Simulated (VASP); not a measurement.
These are PBE GGA, VASP's PBE PAW potentials (set 64) (plane waves; VASP) values and carry that method's errors.

VASP ran on this input.

INCAR:
```
SYSTEM = CdO(110) slab
PREC = Normal; ENCUT = 450; LREAL = .False.
LASPH = .True.
EDIFF = 1E-6; NELM = 100; NELMIN = 4
ALGO = Normal; LMAXMIX = 4
ISMEAR = 0; SIGMA = 0.05
GGA = PE
LWAVE = .False.; LCHARG = .False.; LORBIT = 11
LVHAR = .True.
DIPOL = 0.5 0.5 0.5
LDIPOL = .True.; IDIPOL = 3
```

File POSCAR:
```
CdO(110) slab
1
    3.3818138864     0.0000000000     0.0000000000
    0.0000000000     4.7826068788     0.0000000000
    0.0000000000     0.0000000000    25.4090806342
Cd O
6 6
Direct
  0.0000000000   0.0000000000   0.3365734053
  0.5000000000   0.5000000000   0.3969902180
  0.0000000000   0.0000000000   0.4678957735
  0.5000000000   0.5000000000   0.5321042265
  0.0000000000   0.0000000000   0.6030097820
  0.5000000000   0.5000000000   0.6634265947
  0.5000000000   0.0000000000   0.3980709202
  0.0000000000   0.5000000000   0.3367307063
  0.5000000000   0.0000000000   0.5326073850
  0.0000000000   0.5000000000   0.4673926150
  0.5000000000   0.0000000000   0.6632692937
  0.0000000000   0.5000000000   0.6019290798
```

### KPOINTS
```
Automatic
0
Gamma
 6 4 1
```

POTCAR, in this order: Cd O (PBE.64 set). Program: vasp_std. Read from the step before: WAVECAR.

Output of the run:

OSZICAR:
```
       N       E                     dE             d eps       ncg     rms          rms(c)
DAV:   1    -0.440898448498E+02   -0.44090E+02   -0.23062E-05  1616   0.291E-02    0.871E-03
DAV:   2    -0.440898442806E+02    0.56913E-06   -0.54195E-06  1424   0.159E-02    0.334E-03
DAV:   3    -0.440898440365E+02    0.24417E-06   -0.15823E-06  1096   0.665E-03    0.144E-03
DAV:   4    -0.440898439950E+02    0.41511E-07   -0.36413E-07  1000   0.248E-03
   1 F= -.44089844E+02 E0= -.44087879E+02  d E =-.392991E-02
```

OUTCAR:
```
------------------------ aborting loop because EDIFF is reached ----------------------------------------
  FORCE on cell =-STRESS in cart. coord.  units (eV):
  Direction    XX          YY          ZZ          XY          YZ          ZX
  --------------------------------------------------------------------------------------
  Total        1.4320698     -9.5890454     -1.7991494      0.0000000      0.0000000      0.0000000
  in kB        5.5830487    -37.3837288     -7.0141408      0.0000000      0.0000000      0.0000000
  external PRESSURE =     -12.9382736 kB  Pullay stress =       0.0000000 kB
  volume of cell :      410.96
      direct lattice vectors                 reciprocal lattice vectors
     3.381813886  0.000000000  0.000000000     0.295699300  0.000000000  0.000000000
     0.000000000  4.782606879  0.000000000     0.000000000  0.209090989  0.000000000
     0.000000000  0.000000000 25.409080634     0.000000000  0.000000000  0.039356009
 POSITION                                       TOTAL-FORCE (eV/Angst)
 -----------------------------------------------------------------------------------
      0.00000      0.00000      8.55202         0.000000      0.000000      0.028492
      1.69091      2.39130     10.08716         0.000000      0.000000      0.004435
      0.00000      0.00000     11.88880         0.000000      0.000000     -0.009569
      1.69091      2.39130     13.52028         0.000000      0.000000      0.009569
      0.00000      0.00000     15.32192         0.000000      0.000000     -0.004435
      1.69091      2.39130     16.85706         0.000000      0.000000     -0.028492
      1.69091      0.00000     10.11462         0.000000      0.000000      0.026147
      0.00000      2.39130      8.55602         0.000000      0.000000      0.014453
      1.69091      0.00000     13.53306         0.000000      0.000000     -0.015859
      0.00000      2.39130     11.87602         0.000000      0.000000      0.015859
      1.69091      0.00000     16.85306         0.000000      0.000000     -0.014453
      0.00000      2.39130     15.29446         0.000000      0.000000     -0.026147
 -----------------------------------------------------------------------------------
    total drift:                                0.000000      0.000000      0.000000
  FREE ENERGIE OF THE ION-ELECTRON SYSTEM (eV)
  ---------------------------------------------------
  free  energy   TOTEN  =       -44.0898439950 eV

  energy  without entropy=      -44.0859140814  energy(sigma->0) =      -44.08787904

 total charge

# of ion       s       p       d       tot
------------------------------------------
    1        0.365   0.205   9.601  10.171
    2        0.342   0.250   9.640  10.232
    3        0.330   0.231   9.638  10.198
    4        0.330   0.231   9.638  10.198
    5        0.342   0.250   9.640  10.232
    6        0.365   0.205   9.601  10.171
    7        1.588   3.338   0.000   4.926
    8        1.585   3.287   0.000   4.871
    9        1.585   3.330   0.000   4.915
   10        1.585   3.330   0.000   4.915
   11        1.585   3.287   0.000   4.871
   12        1.588   3.338   0.000   4.926
--------------------------------------------------
tot         11.590  21.281  57.758  90.628
```
(Selected blocks of OUTCAR.)

At this cut-off the stress carries a Pulay error, which pulls relaxed volumes low.

The cell is a thin slab with vacuum, built from CdO (rock salt): (110) face.
